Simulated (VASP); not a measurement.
# BeH2: band edges, masses and strain, part 8 of 10

Wanted: where the band edges of BeH2 lie, how heavy the carriers are and how strain moves the gap. The cell is generated by rule, not measured, and may not be a known phase.

VASP 6.6.1, plane waves and PAW; the level of theory is named at each step.

So far. Step 13 (Bands of the strained cell, strain along x 0.5 %): On this path the gap is indirect, 4.05 eV, with the valence top between Γ and X and the conduction bottom between Z and T. The least direct gap is 4.28 eV. Step 15 (Bands of the strained cell): The run ends at a pressure of -10.77 GPa, with forces up to 4.7e-4 eV/Å.

## Step 17: Bands of the strained cell

Level of this step: PBEsol; plane waves and PAW (Be, H); invented cell (VASP).

INCAR

```
SYSTEM = BeH2
PREC = Accurate
ENCUT = 400
EDIFF = 1E-06
NELM = 100
ISMEAR = 0
SIGMA = 0.02
LREAL = .FALSE.
ALGO = Normal
GGA = PS
NBANDS = 15
LORBIT = 11
LWAVE = .FALSE.
LCHARG = .FALSE.
KPAR = 4
ISIF = 2
```

POSCAR

```
BeH2
1.0
    2.6162989530      0.0000000000      0.0000000000
   -1.3081494760      2.2771102638      0.0000000000
    0.0000000000      0.0000000000      5.0362000000
Be H
1 2
Direct
    0.0000000000      0.0000000000      0.0000000000
    0.3337176322      0.6674352654      0.1592197901
    0.6662823678      0.3325647346      0.8407802099
```

KPOINTS

```
Automatic mesh
0
Gamma
12 12 6
0 0 0
```

KPOINTS_OPT

```
Line mode
16
Line-mode
Reciprocal
  0.00000000   0.00000000   0.00000000 GAMMA
 -0.66501242   0.33250621   0.00000000 X

 -0.66501242   0.33250621   0.00000000 X
 -0.50000000   0.00000000   0.00000000 S

 -0.50000000   0.00000000   0.00000000 S
 -0.50000000   0.00000000   0.50000000 R

 -0.50000000   0.00000000   0.50000000 R
 -0.66501242   0.33250621   0.50000000 A

 -0.66501242   0.33250621   0.50000000 A
  0.00000000   0.00000000   0.50000000 Z

  0.00000000   0.00000000   0.50000000 Z
  0.00000000   0.00000000   0.00000000 GAMMA

  0.00000000   0.00000000   0.00000000 GAMMA
  0.00000000  -0.50000000   0.00000000 Y

  0.00000000  -0.50000000   0.00000000 Y
 -0.33498758  -0.33250621   0.00000000 X1

 -0.33498758  -0.33250621   0.00000000 X1
 -0.33498758  -0.33250621   0.50000000 A1

 -0.33498758  -0.33250621   0.50000000 A1
  0.00000000  -0.50000000   0.50000000 T

  0.00000000  -0.50000000   0.50000000 T
  0.00000000  -0.50000000   0.00000000 Y

  0.00000000   0.00000000   0.50000000 Z
  0.00000000  -0.50000000   0.50000000 T
```

PAW data sets: Be and H (PBE family, release 64).

On the command line:

```
mpirun -np 4 vasp_std
```

What it wrote:

```text
[... set-up lines as in an earlier step ...]
 entering main loop
       N       E                     dE             d eps       ncg     rms          rms(c)
DAV:   1    -0.329647248248E+01   -0.32965E+01   -0.13448E+03  7276   0.165E+02
DAV:   2    -0.103292855801E+02   -0.70328E+01   -0.68951E+01  9844   0.423E+01
DAV:   3    -0.104736887131E+02   -0.14440E+00   -0.14434E+00  8891   0.447E+00
DAV:   4    -0.104738499340E+02   -0.16122E-03   -0.16122E-03  8891   0.169E-01
[...]
DAV:  11    -0.100970897253E+02   -0.35423E-05   -0.51836E-06  9584   0.725E-03    0.438E-03
DAV:  12    -0.100970911437E+02   -0.14184E-05   -0.17408E-06  8394   0.429E-03    0.418E-04
DAV:  13    -0.100970911260E+02    0.17733E-07   -0.21210E-08  7004   0.642E-04
   1 F= -.10097091E+02 E0= -.10097091E+02  d E =-.200007E-35
 Start KPOINTS_OPT (optional k-point list driver)
k-point batch [1-192\192]
       N       E                     dE             ncg
DAV:   1    -0.214742366862E+04   -0.28127E+05     5792
DAV:   2    -0.342727941616E+04   -0.12799E+04     7633
DAV:   3    -0.345393996204E+04   -0.26661E+02     7090
DAV:   4    -0.345396652458E+04   -0.26563E-01     7265
DAV:   5    -0.345396655430E+04   -0.29724E-04     7196
DAV:   6    -0.345396655436E+04   -0.54252E-07     6031
```

Run time: 21 s. Hardware: 4 MPI ranks of AMD EPYC 7R43, shared host; peak memory 0.77 GiB.

Parts of OUTCAR (step 17):

```text
  Total       -3.0052790     -3.0386695     -0.1431872     -0.0000000      0.0006569      0.0000000
  in kB     -160.4800250   -162.2630576     -7.6461058     -0.0000000      0.0350796      0.0000000
  external PRESSURE =    -110.1297295 kB  Pullay stress =       0.0000000 kB

 POSITION                                       TOTAL-FORCE (eV/Angst)
 -----------------------------------------------------------------------------------
      0.00000      0.00000      0.00000        -0.000000      0.000000      0.000000
     -0.00000      1.51982      0.80186         0.000000      0.000449     -0.000485
      1.30815      0.75729      4.23434        -0.000000     -0.000449      0.000485
 -----------------------------------------------------------------------------------
    total drift:                               -0.000000     -0.000000     -0.000000

  FREE ENERGIE OF THE ION-ELECTRON SYSTEM (eV)
  ---------------------------------------------------
  free  energy   TOTEN  =       -10.0970911260 eV

  energy  without entropy=      -10.0970911260  energy(sigma->0) =      -10.09709113

[... 2 parts as in an earlier step ...]

[... 1 further part left out ...]
[key lines of the parts left out:]
E-fermi :  -1.9826
```

The electronic bands at the labelled points (eV, zero at the valence-band top; v1 is the highest filled band, c1 the lowest empty one):

```csv
point,v2,v1,c1,c2,c3,c4
Γ,-7.86,-2.56,5.22,13.74,13.82,15.48
0.47 of the way,-6.29,-0.93,6.81,7.44,9.40,13.78
X,-1.81,-1.77,4.93,7.32,8.34,8.36
0.47 of the way,-3.21,-0.72,5.58,6.06,7.74,11.48
S,-3.80,-0.58,5.44,5.62,9.74,11.45
0.47 of the way,-3.78,-0.56,5.14,5.47,9.75,12.21
R,-3.76,-0.54,4.88,5.23,9.76,13.80
0.47 of the way,-3.30,-0.64,5.37,5.47,7.67,12.16
A,-1.78,-1.74,5.15,6.84,7.71,7.73
0.47 of the way,-5.74,-0.94,6.16,8.04,11.32,12.00
Z,-7.75,-3.10,8.33,10.33,13.75,13.83
0.47 of the way,-7.80,-2.87,6.46,13.04,13.75,13.82
Γ,-7.86,-2.56,5.22,13.74,13.82,15.48
0.53 of the way,-6.33,-0.98,6.18,7.66,11.15,11.76
Y,-3.83,-0.64,5.37,5.62,9.86,11.41
0.53 of the way,-3.22,-0.77,5.60,6.01,7.76,11.49
X1,-1.81,-1.77,4.93,7.32,8.34,8.36
0.53 of the way,-1.79,-1.75,5.04,7.06,7.96,7.99
A1,-1.78,-1.74,5.15,6.84,7.71,7.73
0.53 of the way,-3.31,-0.70,5.32,5.47,7.72,12.21
T,-3.78,-0.61,4.82,5.21,9.88,13.86
0.53 of the way,-3.81,-0.63,5.08,5.45,9.87,12.19
Y,-3.83,-0.64,5.37,5.62,9.86,11.41
jump to Z,-7.75,-3.10,8.33,10.33,13.75,13.83
0.47 of the way,-6.59,-1.79,7.29,10.13,11.54,11.72
T,-3.78,-0.61,4.82,5.21,9.88,13.86
```

Of the projections kept (Be, H), the largest for each band there; the rest of the weight can lie on other orbitals:

```csv
point,v2,v1,c1,c2,c3,c4
Γ,Be 0.57,H 0.59,Be 0.76,Be 0.98,Be 0.98,H 0.77
X,H 0.57,H 0.58,Be 0.95,Be 0.96,H 0.56,H 0.56
S,H 0.51,H 0.61,Be 0.86,Be 0.53,Be 0.94,Be 0.75
R,Be 0.50,H 0.62,Be 0.86,Be 0.61,Be 0.94,H 0.51
A,H 0.58,H 0.58,Be 0.95,Be 0.95,H 0.54,H 0.55
Z,Be 0.57,H 0.60,H 0.54,Be 0.60,Be 0.98,Be 0.98
```

The electronic bands as a text plot (rows in eV, shown from -7.9 to 7.7 only; labels by their first letter):

```
    7.4 |   +   +        +++  +          +     +++ +++       + +
    6.8 |   ++   +         +   +    +          +  ++
    6.1 |  +  ++  +       +  +          ++    +     +           +
    5.5 |++  +++  +++++++++++ +      +++    ++++   ++++++++   +
    4.8 |       ++    +++    +            +     +++   +++
    4.2 |                                  +                   ++
    3.5 |
    2.9 |
    2.2 |
    1.6 |
    0.9 |
    0.3 |     *
   -0.4 |    *     *******   **           ****       ******    **
   -1.0 |   *  * **       * *            *    **    *         *
   -1.7 |  *    *          *   *        *       ****         *
   -2.3 |**      *        *     *    ***            *       *
   -3.0 |      *  *      *  *    ****          *     *     *
   -3.6 |          ******                   ***       *****     *
   -4.3 |     *              *                                 *
   -4.9 |                     *            *
   -5.6 |    *                            *                   *
   -6.2 |   *                  *         *
   -6.9 |  *                    *       *                   **
   -7.5 |**                      *******                   *
         Γ      X   S  R   A       Z  Γ     Y   X  A   T Y|Z    T
```

On this path the gap is indirect, 3.94 eV, with the valence top between Γ and X and the conduction bottom between Z and T. The least direct gap is 4.29 eV.

## Step 18: Strained cell, atoms relaxed

INCAR: that of step 17 with these lines changed.

```diff
@@ -10,3 +10,3 @@
 GGA = PS
-NBANDS = 15
+NBANDS = 8
 LORBIT = 11
@@ -15,2 +15,5 @@
 KPAR = 4
+IBRION = 2
+NSW = 30
 ISIF = 2
+EDIFFG = -0.003
```

POSCAR

```
BeH2
1.0
    2.6162989530      0.0000000000      0.0000000000
   -1.3081494760      2.2657813570      0.0000000000
    0.0000000000      0.0000000000      5.0110190000
Be H
1 2
Direct
    0.0000000000      0.0000000000      0.0000000000
    0.3333333330      0.6666666670      0.1596339806
    0.6666666670      0.3333333330      0.8403660194
```

KPOINTS is that of step 17.

On the command line:

```
mpirun -np 4 vasp_std
```

What it wrote:

```text
[... set-up lines as in an earlier step ...]
 entering main loop
       N       E                     dE             d eps       ncg     rms          rms(c)
DAV:   1    -0.578438151536E+01   -0.57844E+01   -0.15201E+03  1624   0.308E+02
DAV:   2    -0.104273694566E+02   -0.46430E+01   -0.45785E+01  2376   0.408E+01
DAV:   3    -0.104916626964E+02   -0.64293E-01   -0.64293E-01  1752   0.501E+00
DAV:   4    -0.104917413052E+02   -0.78609E-04   -0.78609E-04  2616   0.171E-01
[...]
DAV:  11    -0.101116551616E+02   -0.37924E-05   -0.78246E-06  1864   0.143E-02    0.453E-03
DAV:  12    -0.101116564844E+02   -0.13228E-05   -0.24595E-06  1976   0.820E-03    0.295E-04
DAV:  13    -0.101116564687E+02    0.15700E-07   -0.35779E-08  1472   0.130E-03
   1 F= -.10111656E+02 E0= -.10111656E+02  d E =-.101117E+02
[...]
N       E                     dE             d eps       ncg     rms          rms(c)
DAV:   1    -0.101116841165E+02   -0.27632E-04   -0.51164E-04  1608   0.150E-01    0.418E-03
DAV:   2    -0.101116839353E+02    0.18117E-06   -0.41903E-06  1784   0.144E-02
   2 F= -.10111684E+02 E0= -.10111684E+02  d E =-.274666E-04
[...]
trial-energy change:   -0.000027  1 .order   -0.000028   -0.000031   -0.000024
 step:   4.0000(harm=  4.6183)  dis= 0.00346  next Energy=   -10.111728 (dE=-0.717E-04)
[...]
N       E                     dE             d eps       ncg     rms          rms(c)
DAV:   1    -0.101117238552E+02   -0.39739E-04   -0.45151E-03  1608   0.449E-01    0.126E-02
DAV:   2    -0.101117224758E+02    0.13793E-05   -0.35969E-05  1792   0.421E-02    0.731E-03
DAV:   3    -0.101117208321E+02    0.16438E-05   -0.84293E-06  1912   0.997E-03    0.707E-04
DAV:   4    -0.101117208419E+02   -0.97790E-08   -0.92731E-08   992   0.218E-03
   3 F= -.10111721E+02 E0= -.10111721E+02  d E =-.643731E-04
[...]
reached required accuracy - stopping structural energy minimisation
```

Elapsed: 6.2 s, on 4 MPI ranks; peak memory 0.47 GiB.

From OUTCAR (step 18):

```text
  Total       -2.9731646     -2.9731646     -0.1428180     -0.0000000     -0.0000000     -0.0000000
  in kB     -160.3607628   -160.3607627     -7.7030378     -0.0000000     -0.0000000     -0.0000000
  external PRESSURE =    -109.4748544 kB  Pullay stress =       0.0000000 kB

 POSITION                                       TOTAL-FORCE (eV/Angst)
 -----------------------------------------------------------------------------------
      0.00000      0.00000      0.00000         0.000000      0.000000      0.000000
     -0.00000      1.51052      0.80339         0.000000     -0.000000      0.000732
      1.30815      0.75526      4.20763        -0.000000      0.000000     -0.000732
 -----------------------------------------------------------------------------------
    total drift:                                0.000000      0.000000      0.000000

  FREE ENERGIE OF THE ION-ELECTRON SYSTEM (eV)
  ---------------------------------------------------
  free  energy   TOTEN  =       -10.1117208419 eV

  energy  without entropy=      -10.1117208419  energy(sigma->0) =      -10.11172084

[... 2 parts as in an earlier step ...]

[... 2 further parts left out ...]
[key lines of the parts left out:]
E-fermi :  -1.9978
```

## Step 19: Bands of the strained cell

INCAR: that of step 18 with these lines changed.

```diff
@@ -10,3 +10,3 @@
 GGA = PS
-NBANDS = 8
+NBANDS = 15
 LORBIT = 11
@@ -15,5 +15,2 @@
 KPAR = 4
-IBRION = 2
-NSW = 30
 ISIF = 2
-EDIFFG = -0.003
```

POSCAR

```
BeH2
1.0
    2.6162989530      0.0000000000      0.0000000000
   -1.3081494760      2.2657813570      0.0000000000
    0.0000000000      0.0000000000      5.0110190000
Be H
1 2
Direct
    0.0000000000      0.0000000000      0.0000000000
    0.3333333330      0.6666666670      0.1603249862
    0.6666666670      0.3333333330      0.8396750138
```

KPOINTS is that of step 18.

KPOINTS_OPT

```
Line mode
16
Line-mode
Reciprocal
  0.00000000   0.00000000   0.00000000 GAMMA
  0.50000000   0.00000000   0.00000000 M

  0.50000000   0.00000000   0.00000000 M
  0.33333333   0.33333333   0.00000000 K

  0.33333333   0.33333333   0.00000000 K
  0.00000000   0.00000000   0.00000000 GAMMA

  0.00000000   0.00000000   0.00000000 GAMMA
  0.00000000   0.00000000   0.50000000 A

  0.00000000   0.00000000   0.50000000 A
  0.50000000   0.00000000   0.50000000 L

  0.50000000   0.00000000   0.50000000 L
  0.33333333   0.33333333   0.50000000 H

  0.33333333   0.33333333   0.50000000 H
  0.00000000   0.00000000   0.50000000 A

  0.50000000   0.00000000   0.50000000 L
  0.50000000   0.00000000   0.00000000 M

  0.33333333   0.33333333   0.00000000 K
  0.33333333   0.33333333   0.50000000 H
```

On the command line:

```
mpirun -np 4 vasp_std
```

What it wrote:

```text
[... set-up lines as in an earlier step ...]
 entering main loop
       N       E                     dE             d eps       ncg     rms          rms(c)
DAV:   1    -0.345808329681E+01   -0.34581E+01   -0.14244E+03  3016   0.170E+02
DAV:   2    -0.103477753755E+02   -0.68897E+01   -0.67547E+01  4078   0.423E+01
DAV:   3    -0.104890344633E+02   -0.14126E+00   -0.14119E+00  3679   0.440E+00
DAV:   4    -0.104891921965E+02   -0.15773E-03   -0.15773E-03  3700   0.168E-01
[...]
DAV:  11    -0.101117195319E+02   -0.34234E-05   -0.50424E-06  3966   0.715E-03    0.432E-03
DAV:  12    -0.101117208747E+02   -0.13428E-05   -0.16734E-06  3504   0.420E-03    0.399E-04
DAV:  13    -0.101117208576E+02    0.17053E-07   -0.20703E-08  2830   0.631E-04
   1 F= -.10111721E+02 E0= -.10111721E+02  d E =-.282486E-11
 Start KPOINTS_OPT (optional k-point list driver)
k-point batch [1-100\144]
       N       E                     dE             ncg
DAV:   1    -0.151482054822E+04   -0.12834E+05     3023
DAV:   2    -0.213122404729E+04   -0.61640E+03     4046
DAV:   3    -0.214343466859E+04   -0.12211E+02     3847
DAV:   4    -0.214344609776E+04   -0.11429E-01     3638
DAV:   5    -0.214344611069E+04   -0.12931E-04     3833
DAV:   6    -0.214344611072E+04   -0.25626E-07     3157
k-point batch [101-144\144]
       N       E                     dE             ncg
DAV:   1     0.463296242537E+04   -0.73603E+04     1336
DAV:   2     0.432608002156E+04   -0.30688E+03     1770
DAV:   3     0.431967542804E+04   -0.64046E+01     1621
DAV:   4     0.431966933189E+04   -0.60962E-02     1699
DAV:   5     0.431966932520E+04   -0.66880E-05     1677
DAV:   6     0.431966932519E+04   -0.11115E-07     1318
```

It took 11 s on 4 MPI ranks; peak memory 0.54 GiB.

From OUTCAR (step 19):

```text
  Total       -2.9731109     -2.9731109     -0.1428916     -0.0000000      0.0000000     -0.0000000
  in kB     -160.3578675   -160.3578674     -7.7070090     -0.0000000      0.0000000     -0.0000000
  external PRESSURE =    -109.4742480 kB  Pullay stress =       0.0000000 kB

 POSITION                                       TOTAL-FORCE (eV/Angst)
 -----------------------------------------------------------------------------------
      0.00000      0.00000      0.00000        -0.000000      0.000000      0.000000
     -0.00000      1.51052      0.80339         0.000000      0.000000      0.000739
      1.30815      0.75526      4.20763        -0.000000     -0.000000     -0.000739
 -----------------------------------------------------------------------------------
    total drift:                                0.000000      0.000000     -0.000000

  FREE ENERGIE OF THE ION-ELECTRON SYSTEM (eV)
  ---------------------------------------------------
  free  energy   TOTEN  =       -10.1117208576 eV

  energy  without entropy=      -10.1117208576  energy(sigma->0) =      -10.11172086

[... 2 parts as in an earlier step ...]

[... 1 further part left out ...]
[key lines of the parts left out:]
E-fermi :  -2.0487
```

The electronic bands at the labelled points (eV, zero at the valence-band top; v1 is the highest filled band, c1 the lowest empty one):

```csv
point,v2,v1,c1,c2,c3,c4
Γ,-7.87,-2.56,5.24,13.88,13.88,15.61
0.53 of the way,-6.33,-0.96,6.25,7.73,11.16,11.85
M,-3.80,-0.57,5.45,5.66,9.85,11.47
0.53 of the way,-3.20,-0.72,5.63,6.08,7.79,11.52
K,-1.77,-1.77,4.99,7.37,8.39,8.39
0.47 of the way,-5.83,-0.53,6.49,7.02,9.09,13.17
Γ,-7.87,-2.56,5.24,13.88,13.88,15.61
0.47 of the way,-7.82,-2.83,6.21,13.68,13.88,13.88
A,-7.76,-3.12,8.39,10.41,13.89,13.89
0.47 of the way,-6.58,-1.80,7.42,10.19,11.56,11.80
L,-3.76,-0.54,4.88,5.24,9.87,13.91
0.53 of the way,-3.15,-0.69,5.52,5.55,7.45,11.63
H,-1.74,-1.74,5.22,6.87,7.74,7.74
0.47 of the way,-5.73,-0.95,6.17,8.11,11.39,12.03
A,-7.76,-3.12,8.39,10.41,13.89,13.89
jump to L,-3.76,-0.54,4.88,5.24,9.87,13.91
0.53 of the way,-3.78,-0.56,5.14,5.49,9.86,12.25
M,-3.80,-0.57,5.45,5.66,9.85,11.47
jump to K,-1.77,-1.77,4.99,7.37,8.39,8.39
0.53 of the way,-1.75,-1.75,5.10,7.10,8.00,8.00
H,-1.74,-1.74,5.22,6.87,7.74,7.74
```

Of the projections kept (Be, H), the largest for each band there; the rest of the weight can lie on other orbitals:

```csv
point,v2,v1,c1,c2,c3,c4
Γ,Be 0.57,H 0.59,Be 0.76,Be 0.98,Be 0.98,H 0.77
M,Be 0.50,H 0.60,Be 0.86,Be 0.53,Be 0.94,Be 0.75
K,H 0.58,H 0.58,Be 0.95,Be 0.96,H 0.56,H 0.56
Γ,Be 0.57,H 0.59,Be 0.76,Be 0.98,Be 0.98,H 0.77
A,Be 0.57,H 0.60,H 0.54,Be 0.60,Be 0.98,Be 0.98
L,Be 0.50,H 0.62,Be 0.86,Be 0.61,Be 0.94,H 0.51
```

The electronic bands as a text plot (rows in eV, shown from -7.9 to 7.7 only):

```
    7.4 |    +      ++                   +   +++             ++
    6.8 |             +  +++     +     +  +    +   +           ++
    6.1 |  +++  +  ++  ++   +                 + + + +
    5.5 |++      ++++  +++   ++++          +++++++        +++   +
    4.8 |     + +    ++                 +  ++     ++      +  +++
    4.2 |      +                         ++
    3.5 |
    2.9 |
    2.2 |
    1.6 |
    0.9 |
    0.3 |               *
   -0.4 |     ******     **             ******    **      ***
   -1.0 |    *      * **   *                  ****  *
   -1.7 |  **        *      *          *             *       ****
   -2.3 |**           *      ****     *        **     *
   -3.0 |           *  *         *****       **  *     ***
   -3.6 |       ****                       **             ***
   -4.3 |               *                **       *
   -4.9 |      *                                   *
   -5.6 |     *          **             *           *
   -6.2 |    *                         *
   -6.9 |   *              **         *              **
   -7.5 |***                 *********                 ***
         Γ       M   K         Γ   A       L    H       A|L M|K H
```

On this path the gap is indirect, 4.00 eV, with the valence top between K and Γ and the conduction bottom between A and L. The least direct gap is 4.30 eV.

(Continued in part 9 of 10.)

[Lines on the potential files, build, host, timing and source positions are cut from VASP's logs without a mark.]

[Logs are printed without paths, hosts, clocks, repeated set-up lines and the standing remarks that a program may print on its own settings, such as how far it seeks lower states.]

[Hosts, paths, dates, database ids (printed as entryN), source tags and the programs' standing remarks are cut or masked in the printed files.]

[In band tables of VASP the shares of atoms and orbitals are scaled to a sum of 1 inside the atoms' spheres.]
